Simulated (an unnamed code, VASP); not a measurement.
# W (W(310) slab): VASP beside the unnamed code, part 2 of 2

Aim: how closely do two programs agree when they are given the same cell, functional and k mesh? Of the first pair: The structure shown is the start of the unnamed-code relaxation below; VASP solves that cell, so the two are compared at the walk's first step.

VASP 6.6.1 and the unnamed code.

So far: Starting point; the unnamed code: relaxation, PBE.

## 3. VASP: single point, PBE, start cell, pair 1

Level of this step: PBE; plane waves and PAW (W) (VASP).

The same cell, functional, mesh and smearing now go to VASP, with its own data sets.

Lines of VASP's logs that name or quote its potential files are left out.

Contents of INCAR:

```
SYSTEM = W
PREC = Accurate
ENCUT = 520
EDIFF = 1E-06
NELM = 120
ISMEAR = -1
SIGMA = 0.1
LREAL = .FALSE.
ALGO = Normal
GGA = PE
NBANDS = 96
LASPH = .TRUE.
LORBIT = 11
LWAVE = .FALSE.
LCHARG = .FALSE.
ISIF = 2
GGA_COMPAT = .FALSE.
KPAR = 4
```

Contents of POSCAR:

```
W
1.0
    6.3700000000      0.0000000000      0.0000000000
   -1.5925000000      5.0359300000      0.0000000000
    0.0000000000      0.0000000000     27.0862300000
W
26
Direct
    0.3000006950      0.2000027800      0.2768897702
    0.4500010425      0.8000041700      0.3140784081
    0.1000013900      0.4000055600      0.3512596622
    0.2500000000      1.0000000000      0.3884483001
    0.4000020850      0.6000083400      0.4256295542
    0.0500006950      0.2000027800      0.4628181921
    0.2000010425      0.8000041700      0.4999994462
    0.3500013900      0.4000055600      0.5371807003
    0.0000000000      1.0000000000      0.5743693382
    0.1500020850      0.6000083400      0.6115505923
    0.3000006950      0.2000027800      0.6487392302
    0.4500010425      0.8000041700      0.6859204843
    0.1000013900      0.4000055600      0.7231091222
    0.8000006950      0.2000027800      0.2768897702
    0.9500010425      0.8000041700      0.3140784081
    0.6000013900      0.4000055600      0.3512596622
    0.7500000000      1.0000000000      0.3884483001
    0.9000020850      0.6000083400      0.4256295542
    0.5500006950      0.2000027800      0.4628181921
    0.7000010425      0.8000041700      0.4999994462
    0.8500013900      0.4000055600      0.5371807003
    0.5000000000      1.0000000000      0.5743693382
    0.6500020850      0.6000083400      0.6115505923
    0.8000006950      0.2000027800      0.6487392302
    0.9500010425      0.8000041700      0.6859204843
    0.6000013900      0.4000055600      0.7231091222
```

Contents of KPOINTS:

```
Automatic mesh
0
Gamma
4 5 1
0 0 0
```

Potentials, in the order of the species: W (PBE family, release 64).

Command:

```console
$ mpirun -np 4 vasp_std
```

Numbers of over 12 decimals in the logs are rounded to 6 here.

Log:

```text
[banner, memory and clock lines left out]
running    4 mpi-ranks, on    1 nodes
 distrk:  each k-point on    1 cores,    4 groups
 distr:  one band on    1 cores,    1 groups

 POSCAR found type information on POSCAR W
 POSCAR found :  1 types and      26 ions
|                                                                             |
|               ----> ADVICE to this user running VASP <----                  |
|                                                                             |
|     You have a (more or less) 'large supercell' and for larger cells it     |
|     might be more efficient to use real-space projection operators.         |
|     Therefore, try LREAL= Auto in the INCAR file.                           |
|     Mind: For very accurate calculation, you might also keep the            |
|     reciprocal projection scheme (i.e. LREAL=.FALSE.).                      |
|                                                                             |

 LDA part: xc-table for (Slater+PW92), standard interpolation
 POSCAR, INCAR and KPOINTS ok, starting setup
 FFT: planning ... GRIDC
 FFT: planning ... GRID_SOFT
 FFT: planning ... GRID
 WAVECAR not read
 entering main loop
       N       E                     dE             d eps       ncg     rms          rms(c)
DAV:   1     0.773253433916E+03    0.77325E+03   -0.61274E+04  2112   0.134E+03
DAV:   2    -0.224621776502E+03   -0.99788E+03   -0.94584E+03  2768   0.298E+02
DAV:   3    -0.336495949601E+03   -0.11187E+03   -0.10766E+03  2912   0.879E+01
DAV:   4    -0.345353618352E+03   -0.88577E+01   -0.86064E+01  3368   0.212E+01
DAV:   5    -0.345826718437E+03   -0.47310E+00   -0.45971E+00  3256   0.487E+00    0.930E+01
DAV:   6    -0.367372806033E+03   -0.21546E+02   -0.27678E+02  3968   0.376E+01    0.531E+01
DAV:   7    -0.533728908784E+03   -0.16636E+03   -0.26898E+03  4000   0.138E+02    0.428E+01
DAV:   8    -0.346739108364E+03    0.18699E+03   -0.82544E+02  3600   0.766E+01    0.316E+01
DAV:   9    -0.331020700809E+03    0.15718E+02   -0.18668E+02  3464   0.340E+01    0.185E+01
DAV:  10    -0.324956286256E+03    0.60644E+01   -0.34331E+01  3600   0.126E+01    0.113E+01
DAV:  11    -0.324460615019E+03    0.49567E+00   -0.33379E+00  3240   0.448E+00    0.990E+00
DAV:  12    -0.324371656232E+03    0.88959E-01   -0.36704E-01  3448   0.130E+00    0.936E+00
DAV:  13    -0.323753141535E+03    0.61851E+00   -0.32793E-01  2944   0.974E-01    0.743E+00
DAV:  14    -0.322559871183E+03    0.11933E+01   -0.18950E+00  3144   0.218E+00    0.338E+00
[...]
DAV:  28    -0.322229138596E+03   -0.28455E-04   -0.35325E-06  2000   0.499E-03    0.301E-03
DAV:  29    -0.322229177488E+03   -0.38892E-04   -0.23922E-06  1696   0.359E-03    0.494E-03
DAV:  30    -0.322229189782E+03   -0.12294E-04   -0.13846E-06  1624   0.370E-03    0.254E-03
DAV:  31    -0.322229194682E+03   -0.49000E-05   -0.65487E-07  1424   0.191E-03    0.396E-03
DAV:  32    -0.322229204773E+03   -0.10090E-04   -0.48035E-07  1504   0.175E-03    0.183E-03
DAV:  33    -0.322229214735E+03   -0.99622E-05   -0.55762E-07  1552   0.148E-03    0.218E-03
DAV:  34    -0.322229216612E+03   -0.18771E-05   -0.19856E-07  1416   0.116E-03    0.856E-04
DAV:  35    -0.322229216911E+03   -0.29847E-06   -0.10448E-07  1344   0.616E-04
   1 F= -.32222922E+03 E0= -.32190425E+03  d E =-.649931E+00
```

OUTCAR, selected parts (step 3):

```text
ion  position               nearest neighbor table
   1  0.300  0.200  0.277-   3 2.76  16 2.76   2 2.76  15 2.76  14 3.19  14 3.19   2 3.19   4 3.19

  LATTYP: Found a simple monoclinic cell.
 ALAT       =     5.2817276733
 B/A-ratio  =     5.1282897710
 C/A-ratio  =     1.2060447630
 COS(beta)  =    -0.3015111908

 Subroutine GETGRP returns: Found  2 space group operations
 (whereof  1 operations were pure point group operations)

The static configuration has the point symmetry C_1 .
 The point group associated with its full space group is S_2 .

 Found     11 irreducible k-points:

   k-points           NKPTS =     11   k-points in BZ     NKDIM =     11   number of bands    NBANDS=     96

   dimension x,y,z NGX =    48 NGY =   40 NGZ =  210
   dimension x,y,z NGXF=    96 NGYF=   80 NGZF=  420

   ENCUT  =  520.0 eV  38.22 Ry    6.18 a.u.  11.84  9.82 50.36*2*pi/ulx,y,z

   NELECT =     156.0000    total number of electrons

 k-points in reciprocal lattice and weights: Automatic mesh
   0.00000000  0.00000000  0.00000000       0.050
   0.25000000  0.00000000  0.00000000       0.100
   0.50000000  0.00000000  0.00000000       0.050
   0.00000000  0.20000000  0.00000000       0.100
   0.25000000  0.20000000  0.00000000       0.100
   0.50000000  0.20000000  0.00000000       0.100
  -0.25000000  0.20000000  0.00000000       0.100
   0.00000000  0.40000000  0.00000000       0.100
   0.25000000  0.40000000  0.00000000       0.100
   0.50000000  0.40000000  0.00000000       0.100
  -0.25000000  0.40000000  0.00000000       0.100

 average (electrostatic) potential at core
       1 -44.2363       2 -44.1944       3 -44.1550       4 -44.1904       5 -44.1554
       6 -44.1925       7 -44.1613       8 -44.1915       9 -44.1535      10 -44.1876
      11 -44.1513      12 -44.1897      13 -44.2310      14 -44.2363      15 -44.1944
      16 -44.1550      17 -44.1904      18 -44.1554      19 -44.1925      20 -44.1613
      21 -44.1915      22 -44.1535      23 -44.1876      24 -44.1513      25 -44.1897
      26 -44.2310

 E-fermi :   1.5963

 k-point     1 :       0.0000    0.0000    0.0000
  band No.  band energies     occupation
    ...
     75       1.3684      1.81423
     76       1.3878      1.77877
     77       1.5938      1.01248
     78       1.6015      0.97407
     79       1.6581      0.70017
     80       1.7159      0.46414
     81       1.7463      0.36491
     82       1.9265      0.07097
     83       1.9463      0.05862
     84       2.1062      0.01212
    ...

 k-point     2 :       0.2500    0.0000    0.0000
  band No.  band energies     occupation
    ...
     76       1.3026      1.89931
     77       1.4174      1.71361
     78       1.4265      1.69043
     79       1.5774      1.09413
     80       1.6130      0.91657
     81       1.7097      0.48675
     82       1.8114      0.20849
     83       1.9262      0.07121
     84       1.9366      0.06440
     85       1.9776      0.04320
    ...

 k-point     3 :       0.5000    0.0000    0.0000
  band No.  band energies     occupation
    ...
     74       0.6715      1.99981
     75       0.7914      1.99936
     76       0.7914      1.99936
     77       1.0776      1.98889
     78       1.0776      1.98889
     79       1.7269      0.42637
     80       1.7269      0.42637
     81       1.7995      0.23168
     82       1.7995      0.23168
     83       2.0207      0.02829
    ...

  Total      -37.6781922    -36.8087119    -27.4880833      0.3110405      0.6197693      0.0019738
  in kB      -69.4757046    -67.8724495    -50.6859233      0.5735348      1.1428071      0.0036396
  external PRESSURE =     -62.6780258 kB  Pullay stress =       0.0000000 kB

  energy-cutoff  :      520.00
  volume of cell :      868.90
      direct lattice vectors                 reciprocal lattice vectors
     6.370000000  0.000000000  0.000000000     0.156985871  0.049643264  0.000000000
    -1.592500000  5.035930000  0.000000000     0.000000000  0.198573054  0.000000000
     0.000000000  0.000000000 27.086230000     0.000000000  0.000000000  0.036919128

 POSITION                                       TOTAL-FORCE (eV/Angst)
 -----------------------------------------------------------------------------------
      1.59250      1.00720      7.49990        -0.013844     -0.499907      2.459706
      1.59250      4.02876      8.50720         0.020667      0.746455     -0.362138
      0.00000      2.01440      9.51430        -0.001825     -0.055484     -1.235699
      1.59250      0.00000     10.52160        -0.003068     -0.081280     -0.428821
      1.59250      3.02160     11.52870         0.005024     -0.201634     -0.009273
      0.00000      1.00720     12.53600        -0.014332     -0.021037      0.063826
     -0.00000      4.02876     13.54310         0.000000     -0.000000      0.000000
      1.59250      2.01440     14.55020         0.014332      0.021037     -0.063826
      0.00000      0.00000     15.55750        -0.005024      0.201634      0.009273
     -0.00000      3.02160     16.56460         0.003068      0.081280      0.428821
      1.59250      1.00720     17.57190         0.001825      0.055484      1.235699
      1.59250      4.02876     18.57900        -0.020667     -0.746455      0.362138
      0.00000      2.01440     19.58630         0.013844      0.499907     -2.459706
      4.77750      1.00720      7.49990        -0.013844     -0.499907      2.459706
      4.77750      4.02876      8.50720         0.020667      0.746455     -0.362138
      3.18500      2.01440      9.51430        -0.001825     -0.055484     -1.235699
      4.77750      0.00000     10.52160        -0.003068     -0.081280     -0.428821
      4.77750      3.02160     11.52870         0.005024     -0.201634     -0.009273
      3.18500      1.00720     12.53600        -0.014332     -0.021037      0.063826
      3.18500      4.02876     13.54310         0.000000     -0.000000      0.000000
      4.77750      2.01440     14.55020         0.014332      0.021037     -0.063826
      3.18500      0.00000     15.55750        -0.005024      0.201634      0.009273
      3.18500      3.02160     16.56460         0.003068      0.081280      0.428821
      4.77750      1.00720     17.57190         0.001825      0.055484      1.235699
      4.77750      4.02876     18.57900        -0.020667     -0.746455      0.362138
      3.18500      2.01440     19.58630         0.013844      0.499907     -2.459706
 -----------------------------------------------------------------------------------
    total drift:                               -0.000003      0.000629      0.070578

  FREE ENERGIE OF THE ION-ELECTRON SYSTEM (eV)
  ---------------------------------------------------
  free  energy   TOTEN  =      -322.2292169105 eV

  energy  without entropy=     -321.5792858793  energy(sigma->0) =     -321.90425139

 total charge
# of ion       s       p       d       tot
------------------------------------------
    1        0.643   0.361   3.934   4.939
    2        0.644   0.553   3.991   5.188
    3        0.678   0.672   4.099   5.449
    4        0.663   0.689   4.124   5.477
    5        0.667   0.698   4.124   5.489
    6        0.667   0.704   4.115   5.486
    7        0.667   0.703   4.119   5.490
    8        0.667   0.704   4.115   5.486
    9        0.667   0.698   4.124   5.489
   10        0.663   0.689   4.124   5.477
   11        0.678   0.672   4.099   5.449
   12        0.644   0.553   3.991   5.188
   13        0.643   0.361   3.934   4.939
   14        0.643   0.361   3.934   4.939
   15        0.644   0.553   3.991   5.188
   16        0.678   0.672   4.099   5.449
   17        0.663   0.689   4.124   5.477
   18        0.667   0.698   4.124   5.489
   19        0.667   0.704   4.115   5.486
   20        0.667   0.703   4.119   5.490
   21        0.667   0.704   4.115   5.486
   22        0.667   0.698   4.124   5.489
   23        0.663   0.689   4.124   5.477
   24        0.678   0.672   4.099   5.449
   25        0.644   0.553   3.991   5.188
   26        0.643   0.361   3.934   4.939
--------------------------------------------------
tot         17.178  16.119 105.786 139.084

[... 3 further parts left out ...]
```

## 4. Differences

Known differences besides the potentials themselves: the data sets hold 364 valence electrons in the unnamed code (on its default PAW (the set named soft_2) files) and 156 in VASP; the cutoff is 420 eV in the unnamed code and 520 eV in VASP. Total energies have different zeros and are not compared.

Forces on 7 of the 26 atoms, those with the largest forces and the largest differences (eV/Å; atoms numbered as in POSCAR):

```
atom         unnamed x, y, z            VASP x, y, z
  W1   -0.014, -0.446, 2.235   -0.014, -0.500, 2.460
 W11     0.002, 0.046, 1.226     0.002, 0.055, 1.236
 W13    0.014, 0.446, -2.235    0.014, 0.500, -2.460
 W14   -0.014, -0.446, 2.235   -0.014, -0.500, 2.460
 W16  -0.002, -0.046, -1.226  -0.002, -0.055, -1.236
 W24     0.002, 0.046, 1.226     0.002, 0.055, 1.236
 W26    0.014, 0.446, -2.235    0.014, 0.500, -2.460
```

The forces differ by 64 meV/Å r.m.s., which is 9.5 % of the r.m.s. force of 0.670 eV/Å (both taken over all components). Where the cell holds vacuum, a pressure given here is an average over it and none of the material.

## 5. The unnamed code: relaxation, PBE

This run makes the geometry at which the two programs are then compared.

The structure compared here is the end of the unnamed-code relaxation.

This is the run of step 2 again, met here at its other cell.

## 6. VASP: single point, PBE, relaxed atoms in a fixed cell, pair 2

The same cell, functional, mesh and smearing now go to VASP, with its own data sets.

INCAR is that of step 3.

Contents of POSCAR:

```
W
1.0
    6.3700000000      0.0000000000      0.0000000000
   -1.5925000000      5.0359300000      0.0000000000
    0.0000000000      0.0000000000     27.0862300000
W
26
Direct
    0.2966700000      0.1863800000      0.2844400000
    0.4527200000      0.8095000000      0.3142100000
    0.1005600000      0.4021500000      0.3506200000
    0.2493400000      0.9976300000      0.3891600000
    0.3993200000      0.5968400000      0.4256800000
    0.0496600000      0.1990500000      0.4628800000
    0.2000000000      0.8000000000      0.5000000000
    0.3503400000      0.4009500000      0.5371200000
    0.0006800000      0.0031600000      0.5743200000
    0.1506600000      0.6023700000      0.6108400000
    0.2994400000      0.1978500000      0.6493800000
    0.4472800000      0.7905000000      0.6857900000
    0.1033300000      0.4136200000      0.7155600000
    0.7966700000      0.1863800000      0.2844400000
    0.9527200000      0.8095000000      0.3142100000
    0.6005600000      0.4021500000      0.3506200000
    0.7493400000      0.9976300000      0.3891600000
    0.8993200000      0.5968400000      0.4256800000
    0.5496600000      0.1990500000      0.4628800000
    0.7000000000      0.8000000000      0.5000000000
    0.8503400000      0.4009500000      0.5371200000
    0.5006800000      0.0031600000      0.5743200000
    0.6506600000      0.6023700000      0.6108400000
    0.7994400000      0.1978500000      0.6493800000
    0.9472800000      0.7905000000      0.6857900000
    0.6033300000      0.4136200000      0.7155600000
```

KPOINTS is that of step 3.

Command:

```console
$ mpirun -np 4 vasp_std
```

Log:

```text
[banner, memory and clock lines left out]
running    4 mpi-ranks, on    1 nodes
[...]
[... a notice as in an earlier step ...]

 LDA part: xc-table for (Slater+PW92), standard interpolation
 POSCAR, INCAR and KPOINTS ok, starting setup
[...]
entering main loop
       N       E                     dE             d eps       ncg     rms          rms(c)
DAV:   1     0.795729938727E+03    0.79573E+03   -0.61429E+04  2112   0.134E+03
DAV:   2    -0.224729246005E+03   -0.10205E+04   -0.96631E+03  2808   0.301E+02
DAV:   3    -0.336302379312E+03   -0.11157E+03   -0.10742E+03  2896   0.889E+01
DAV:   4    -0.344723761581E+03   -0.84214E+01   -0.82220E+01  3336   0.209E+01
[...]
DAV:  33    -0.323706947752E+03   -0.68156E-05   -0.56175E-07  1472   0.199E-03    0.186E-03
DAV:  34    -0.323706948773E+03   -0.10214E-05   -0.22513E-07  1320   0.111E-03    0.196E-03
DAV:  35    -0.323706948988E+03   -0.21491E-06   -0.10089E-07  1320   0.936E-04
   1 F= -.32370695E+03 E0= -.32343976E+03  d E =-.534386E+00
```

Parts of OUTCAR (step 6):

```text
  Total      -22.8593832    -22.2760059     -8.3207055      0.3287969      0.0555016     -0.0312216
  in kB      -42.1509544    -41.0752513    -15.3427446      0.6062764      0.1023407     -0.0575703
  external PRESSURE =     -32.8563167 kB  Pullay stress =       0.0000000 kB

 POSITION                                       TOTAL-FORCE (eV/Angst)
 -----------------------------------------------------------------------------------
      1.59298      0.93860      7.70441         0.000269     -0.126293      0.331839
      1.59470      4.07659      8.51076         0.006041      0.210102      0.081705
      0.00014      2.02520      9.49697        -0.006024     -0.078789     -0.079511
     -0.00043      5.02399     10.54088        -0.001063     -0.011662     -0.008933
      1.59320      3.00564     11.53007         0.003903      0.009793      0.012842
     -0.00065      1.00240     12.53767        -0.004484     -0.003229     -0.002817
      0.00000      4.02874     13.54312         0.000000     -0.000000     -0.000000
      1.59315      2.01916     14.54856         0.004484      0.003229      0.002817
     -0.00070      0.01591     15.55616        -0.003903     -0.009793     -0.012842
      0.00043      3.03349     16.54535         0.001063      0.011662      0.008933
      1.59236      0.99636     17.58926         0.006024      0.078789      0.079511
      1.59030      3.98090     18.57547        -0.006041     -0.210102     -0.081705
     -0.00048      2.08296     19.38182        -0.000269      0.126293     -0.331839
      4.77798      0.93860      7.70441         0.000269     -0.126293      0.331839
[...]
-----------------------------------------------------------------------------------
    total drift:                               -0.000000      0.000002     -0.000001

  FREE ENERGIE OF THE ION-ELECTRON SYSTEM (eV)
  ---------------------------------------------------
  free  energy   TOTEN  =      -323.7069489882 eV

  energy  without entropy=     -323.1725630336  energy(sigma->0) =     -323.43975601

[... 2 parts as in an earlier step ...]

[... 1 further part left out ...]
[key lines of the parts left out:]
E-fermi :   1.5936
```

## 7. Comparison

What differs besides the data sets and the points named for the pairs above, as far as they apply: the data sets hold 364 valence electrons in the unnamed code (on its default PAW (the set named soft_2) files) and 156 in VASP. Total energies have different zeros and are not compared.

Forces on 7 of the 26 atoms, those with the largest forces and the largest differences (eV/Å; atoms numbered as in POSCAR):

```
atom        unnamed x, y, z            VASP x, y, z
  W1   0.002, 0.000, -0.002    0.000, -0.126, 0.332
 W12  -0.004, 0.002, -0.002  -0.006, -0.210, -0.082
 W13   -0.002, 0.000, 0.002    0.000, 0.126, -0.332
 W14   0.002, 0.000, -0.002    0.000, -0.126, 0.332
 W15   0.004, -0.002, 0.002     0.006, 0.210, 0.082
 W25  -0.004, 0.002, -0.002  -0.006, -0.210, -0.082
 W26   -0.002, 0.000, 0.002    0.000, 0.126, -0.332
```

The forces differ by 99 meV/Å r.m.s., where the r.m.s. force is 0.004 eV/Å in the unnamed code and 0.099 eV/Å in VASP: the atoms lie near their places of rest in the unnamed code, so a percentage would say little (all taken over all components). Where the cell holds vacuum, a pressure given here is an average over it and none of the material.

## 8. Results

```yaml
r_m_s_force_difference_single_point_pbe_start_cell_pair_1: 9.5 % of the r.m.s. force
r_m_s_force_difference_single_point_pbe_relaxed_atoms_in_a_fixed_cell_pair_2: 99 meV/Å
```

The r.m.s. force difference is 99 meV/Å (single point, PBE, relaxed atoms in a fixed cell, pair 2), beyond the 12 meV/Å picked in this series as the mark of a large difference. The data sets hold unlike numbers of valence electrons (364 in the unnamed code and 156 in VASP), so part of the differences may come from the potentials. What causes the difference of the single point, PBE, start cell, pair 1 pair stays open here. What causes the difference of the single point, PBE, relaxed atoms in a fixed cell, pair 2 pair stays open here. Such differences can come from data sets, numerical settings and the points named under the comparisons, not from the functional's error against experiment.

[Lines on the potential files, build, host, timing and source positions are cut from VASP's logs without a mark.]

[Logs are printed without paths, hosts, clocks, repeated set-up lines and the standing remarks that a program may print on its own settings, such as how far it seeks lower states.]

[Hosts, paths, dates, database ids (printed as entryN), source tags and the programs' standing remarks are cut or masked in the printed files.]

[VASP runs that did not converge can be left out without a line of their own.]
